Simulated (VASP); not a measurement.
All values below come from PBE GGA, VASP's PBE PAW potentials (set 64) (plane waves; VASP).

Input for VASP

File POSCAR:
```
MnAs
1
    1.8231376022    -3.1577664841    -0.0000000000
    1.8231376022     3.1577664841    -0.0000000000
    0.0000000000     0.0000000000     5.4965676850
Mn As
2 2
Direct
  0.0000000000   0.0000000000   0.5000000000
  0.0000000000   0.0000000000   1.0000000000
  0.3333330000   0.6666670000   0.2500000000
  0.6666670000   0.3333330000   0.7500000000
```

### INCAR
```
LWAVE=.FALSE.
MAGMOM=2*2.9 2*0.0
EDIFF=1E-6
PREC=Accurate
LREAL=.FALSE.   ! projection in real space or not
SIGMA=0.05   ! width (eV)
LASPH=.TRUE.
ISPIN=2
SYSTEM=MnAs
ALGO=Normal   ! blocked Davidson
NELM=100
LMAXMIX=4   ! l cut-off of mixed one-centre charges
LCHARG=.FALSE.
GGA=PE
ENCUT=400
ISMEAR=0   ! Gaussian
LORBIT=11   ! lm-projected
ISIF=2   ! forces and stress, cell fixed
```

KPOINTS:
```
Automatic mesh
0
Gamma
10 10 6
0 0 0
```

POTCAR, in this order: Mn_pv As (PBE.64 set). Program: vasp_std.

The run wrote:

File OUTCAR:
```
 ion  position               nearest neighbor table
   1  0.000  0.000  0.500-   3 2.51   4 2.51   4 2.51   3 2.51   4 2.51   3 2.51   2 2.75   2 2.75
  LATTYP: Found a hexagonal cell.
 ALAT       =     3.6462747955
 C/A-ratio  =     1.5074474616
 Subroutine PRICEL returns:
 Original cell was already a primitive cell.
 Subroutine GETGRP returns: Found 24 space group operations
The static configuration has the point symmetry D_3d.
 The point group associated with its full space group is D_6h.
The dynamic configuration has the point symmetry D_3d.
The overall configuration has the point symmetry D_3d.
 Subroutine INISYM returns: Found 24 space group operations
 Subroutine IBZKPT returns following result:
 Found     56 irreducible k-points:

 Following reciprocal coordinates:
            Coordinates               Weight
  0.000000  0.000000  0.000000      1.000000
  0.100000  0.000000  0.000000      6.000000
  0.200000  0.000000  0.000000      6.000000
  0.300000  0.000000  0.000000      6.000000
  0.400000  0.000000  0.000000      6.000000
  0.500000  0.000000  0.000000      3.000000
  0.100000  0.100000  0.000000      6.000000
...
```

File OSZICAR:
```
       N       E                     dE             d eps       ncg     rms          rms(c)
DAV:   1     0.295992295341E+03    0.29599E+03   -0.17459E+04  6264   0.130E+03
DAV:   2    -0.132097427136E+02   -0.30920E+03   -0.29827E+03  5675   0.385E+02
DAV:   3    -0.305808314840E+02   -0.17371E+02   -0.16887E+02  6808   0.978E+01
DAV:   4    -0.309401905307E+02   -0.35936E+00   -0.35787E+00  5966   0.134E+01
DAV:   5    -0.309450081404E+02   -0.48176E-02   -0.48159E-02  6433   0.180E+00    0.179E+01
DAV:   6    -0.320982824073E+02   -0.11533E+01   -0.42449E+01  5867   0.660E+01    0.214E+01
DAV:   7    -0.281783398133E+02    0.39199E+01   -0.17154E+01  5726   0.459E+01    0.530E+00
DAV:   8    -0.282785841119E+02   -0.10024E+00   -0.11026E+00  5795   0.559E+00    0.297E+00
DAV:   9    -0.282680684489E+02    0.10516E-01   -0.17836E-01  5931   0.355E+00    0.110E+00
DAV:  10    -0.282703725912E+02   -0.23041E-02   -0.19329E-02  5963   0.973E-01    0.594E-01
DAV:  11    -0.282708578227E+02   -0.48523E-03   -0.43564E-03  6101   0.576E-01    0.188E-01
DAV:  12    -0.282709633774E+02   -0.10555E-03   -0.54017E-04  6858   0.193E-01    0.569E-02
DAV:  13    -0.282709610042E+02    0.23732E-05   -0.70968E-05  6205   0.569E-02    0.222E-02
DAV:  14    -0.282709616935E+02   -0.68931E-06   -0.14504E-05  6037   0.290E-02    0.759E-03
DAV:  15    -0.282709603033E+02    0.13903E-05   -0.11274E-06  3719   0.756E-03    0.347E-03
DAV:  16    -0.282709592293E+02    0.10739E-05   -0.20981E-07  2858   0.322E-03    0.129E-03
DAV:  17    -0.282709590299E+02    0.19940E-06   -0.44182E-08  2846   0.148E-03
   1 F= -.28270959E+02 E0= -.28269169E+02  d E =-.358030E-02  mag=     5.5857
```

File OUTCAR:
```
------------------------ aborting loop because EDIFF is reached ----------------------------------------
  FORCE on cell =-STRESS in cart. coord.  units (eV):
  Direction    XX          YY          ZZ          XY          YZ          ZX
  --------------------------------------------------------------------------------------
  Total       -0.1157081     -0.1157080     -0.1281534      0.0000000      0.0000000      0.0000000
  in kB       -2.9292281     -2.9292273     -3.2442903      0.0000000      0.0000000      0.0000000
  external PRESSURE =      -3.0342486 kB  Pullay stress =       0.0000000 kB
  volume of cell :       63.29
      direct lattice vectors                 reciprocal lattice vectors
     1.823137602 -3.157766484  0.000000000     0.274252475 -0.158339764  0.000000000
     1.823137602  3.157766484  0.000000000     0.274252475  0.158339764  0.000000000
     0.000000000  0.000000000  5.496567685     0.000000000  0.000000000  0.181931718
 POSITION                                       TOTAL-FORCE (eV/Angst)
 -----------------------------------------------------------------------------------
      0.00000      0.00000      2.74828         0.000000      0.000000     -0.000000
      0.00000      0.00000      0.00000         0.000000      0.000000     -0.000000
      1.82314      1.05259      1.37414        -0.000000     -0.000000      0.000000
      1.82314     -1.05259      4.12243         0.000000      0.000000      0.000000
 -----------------------------------------------------------------------------------
    total drift:                               -0.000000     -0.000000      0.000000
  FREE ENERGIE OF THE ION-ELECTRON SYSTEM (eV)
  ---------------------------------------------------
  free  energy   TOTEN  =       -28.2709590299 eV

  energy  without entropy=      -28.2673787261  energy(sigma->0) =      -28.26916888

 total charge

# of ion       s       p       d       tot
------------------------------------------
    1        0.293   6.271   5.121  11.685
    2        0.293   6.271   5.121  11.685
    3        1.215   1.539   0.063   2.817
    4        1.215   1.539   0.063   2.817
--------------------------------------------------
tot          3.015  15.620  10.368  29.004

 magnetization (x)

# of ion       s       p       d       tot
------------------------------------------
    1        0.030   0.024   2.811   2.865
    2        0.030   0.024   2.811   2.865
    3       -0.000  -0.124   0.007  -0.118
    4       -0.000  -0.124   0.007  -0.118
--------------------------------------------------
tot          0.060  -0.200   5.635   5.495
```
(Selected blocks of OUTCAR.)

### OUTCAR
```
 val. band max:        7.5368125136   @ k =   0.3000   0.2000   0.5000

 cond. band min:       7.5409176203   @ k =   0.4000   0.0000   0.0000


 Fermi energy:         7.5396787710

 spin component 1

 k-point     1 :       0.0000    0.0000    0.0000
  band No.  band energies     occupation
      1     -42.1952      1.00000
      2     -42.1952      1.00000
      3     -42.1801      1.00000
      4     -42.1801      1.00000
      5     -42.0021      1.00000
      6     -41.8610      1.00000
      7      -6.0816      1.00000
      8      -3.1781      1.00000
      9       0.7813      1.00000
     10       3.2077      1.00000
     11       3.2077      1.00000
     12       4.0668      1.00000
     13       4.6432      1.00000
     14       4.6432      1.00000
     15       4.9307      1.00000
     16       4.9307      1.00000
     17       5.9762      1.00000
     18       5.9762      1.00000
     19       7.5084      0.81174
     20       8.1617      0.00000
     21       8.1617      0.00000
     22       9.3464      0.00000
     23      10.7774      0.00000
     24      10.7774      0.00000
     25      11.4478      0.00000

 k-point     2 :       0.1000    0.0000    0.0000
  band No.  band energies     occupation
      1     -42.1957      1.00000
      2     -42.1950      1.00000
      3     -42.1812      1.00000
      4     -42.1803      1.00000
      5     -42.0020      1.00000
      6     -41.8607      1.00000
      7      -5.9521      1.00000
      8      -3.1610      1.00000
      9       0.9351      1.00000
     10       3.1762      1.00000
     11       3.2451      1.00000
     12       4.0314      1.00000
     13       4.5195      1.00000
     14       4.5807      1.00000
     15       4.8009      1.00000
     16       4.9812      1.00000
     17       5.9199      1.00000
     18       5.9718      1.00000
     19       7.4601      0.98779
     20       7.4762      0.96376
     21       7.9579      0.00000
...
```

The moments were started parallel, and other spin orders were not tried in this run.

The compound is MnAs in the NiAs type structure. It was relaxed first, which changed the volume by -7 %.
